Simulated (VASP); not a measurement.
Computed with PBE GGA, VASP's PBE PAW potentials (set 64) (plane waves; VASP 6.6.1).

VASP ran on this input.

**POSCAR**
```
Ir
1
    0.0000000000     7.8463650656     7.8463650656
    7.8463650656     0.0000000000     7.8463650656
    7.8463650656     7.8463650656     0.0000000000
Ir
64
Direct
  0.0000000000   0.0000000000   0.0000000000
  0.0000000000   0.0000000000   0.2500000000
  0.0000000000   0.0000000000   0.5000000000
  0.0000000000   0.0000000000   0.7500000000
  0.0000000000   0.2500000000   0.0000000000
  0.0000000000   0.2500000000   0.2500000000
  0.0000000000   0.2500000000   0.5000000000
  0.0000000000   0.2500000000   0.7500000000
  0.0000000000   0.5000000000   0.0000000000
  0.0000000000   0.5000000000   0.2500000000
  0.0000000000   0.5000000000   0.5000000000
  0.0000000000   0.5000000000   0.7500000000
  0.0000000000   0.7500000000   0.0000000000
  0.0000000000   0.7500000000   0.2500000000
  0.0000000000   0.7500000000   0.5000000000
  0.0000000000   0.7500000000   0.7500000000
  0.2500000000   0.0000000000   0.0000000000
  0.2500000000   0.0000000000   0.2500000000
  0.2500000000   0.0000000000   0.5000000000
  0.2500000000   0.0000000000   0.7500000000
  0.2500000000   0.2500000000   0.0000000000
  0.2500000000   0.2500000000   0.2500000000
  0.2500000000   0.2500000000   0.5000000000
  0.2500000000   0.2500000000   0.7500000000
  0.2500000000   0.5000000000   0.0000000000
  0.2500000000   0.5000000000   0.2500000000
  0.2500000000   0.5000000000   0.5000000000
  0.2500000000   0.5000000000   0.7500000000
  0.2500000000   0.7500000000   0.0000000000
  0.2500000000   0.7500000000   0.2500000000
  0.2500000000   0.7500000000   0.5000000000
  0.2500000000   0.7500000000   0.7500000000
  0.5000000000   0.0000000000   0.0000000000
  0.5000000000   0.0000000000   0.2500000000
  0.5000000000   0.0000000000   0.5000000000
  0.5000000000   0.0000000000   0.7500000000
  0.5000000000   0.2500000000   0.0000000000
  0.5000000000   0.2500000000   0.2500000000
  0.5000000000   0.2500000000   0.5000000000
  0.5000000000   0.2500000000   0.7500000000
  0.5000000000   0.5000000000   0.0000000000
  0.5000000000   0.5000000000   0.2500000000
  0.5000000000   0.5000000000   0.5000000000
  0.5000000000   0.5000000000   0.7500000000
  0.5000000000   0.7500000000   0.0000000000
  0.5000000000   0.7500000000   0.2500000000
  0.5000000000   0.7500000000   0.5000000000
  0.5000000000   0.7500000000   0.7500000000
  0.7500000000   0.0000000000   0.0000000000
  0.7500000000   0.0000000000   0.2500000000
  0.7500000000   0.0000000000   0.5000000000
  0.7500000000   0.0000000000   0.7500000000
  0.7500000000   0.2500000000   0.0000000000
  0.7500000000   0.2500000000   0.2500000000
  0.7500000000   0.2500000000   0.5000000000
  0.7500000000   0.2500000000   0.7500000000
  0.7500000000   0.5000000000   0.0000000000
  0.7500000000   0.5000000000   0.2500000000
  0.7500000000   0.5000000000   0.5000000000
  0.7500000000   0.5000000000   0.7500000000
  0.7500000000   0.7500000000   0.0000000000
  0.7500000000   0.7500000000   0.2500000000
  0.7500000000   0.7500000000   0.5000000000
  0.7500000000   0.7500000000   0.7500000000
```

**INCAR**
```
NELM = 100   # most electronic steps
LREAL = .False.
ENCUT = 400
LASPH = .True.
LCHARG = .False.
ISIF = 2
PREC = Accurate
SYSTEM = Ir
ISMEAR = 1
SIGMA = 0.1
GGA = PE   # PBE
LPHON_DISPERSION = .True.
POTIM = 0.015   # step
LMAXMIX = 6
NFREE = 2
ALGO = Normal
LWAVE = .False.
IBRION = 6   # finite differences
NSW = 1
EDIFF = 1E-7   # SCF stop (eV)
```

File KPOINTS:
```
Automatic mesh
0
Gamma
3 3 3
0 0 0
```

### QPOINTS
```
k-points along high-symmetry lines
13
Line-mode
Cartesian
  0.000000   0.000000   0.000000 ! GAMMA
  0.000000   0.254895   0.000000 ! X

  0.000000   0.254895   0.000000 ! X
  0.063724   0.254895   0.063724 ! U

  0.191171   0.191171   0.000000 ! K
  0.000000   0.000000   0.000000 ! GAMMA

  0.000000   0.000000   0.000000 ! GAMMA
  0.127448   0.127448   0.127448 ! L

  0.127448   0.127448   0.127448 ! L
  0.127448   0.254895   0.000000 ! W

  0.127448   0.254895   0.000000 ! W
  0.000000   0.254895   0.000000 ! X
```

POTCAR, in this order: Ir (PBE.64 set). Program: vasp_std.

**Question.** What will the output report for the number of irreducible k-points (NKPTS), largest plane-wave count, number of space-group operations, FFT grid (NGX, NGY, NGZ)?

**Answer.** 
```yaml
number of irreducible k-points (NKPTS): 4
largest_plane_wave_count: 17578
number_of_space_group_operations: 48
FFT grid (NGX, NGY, NGZ): 72 × 72 × 72
```

The cell is a supercell, built from Ir (fcc).
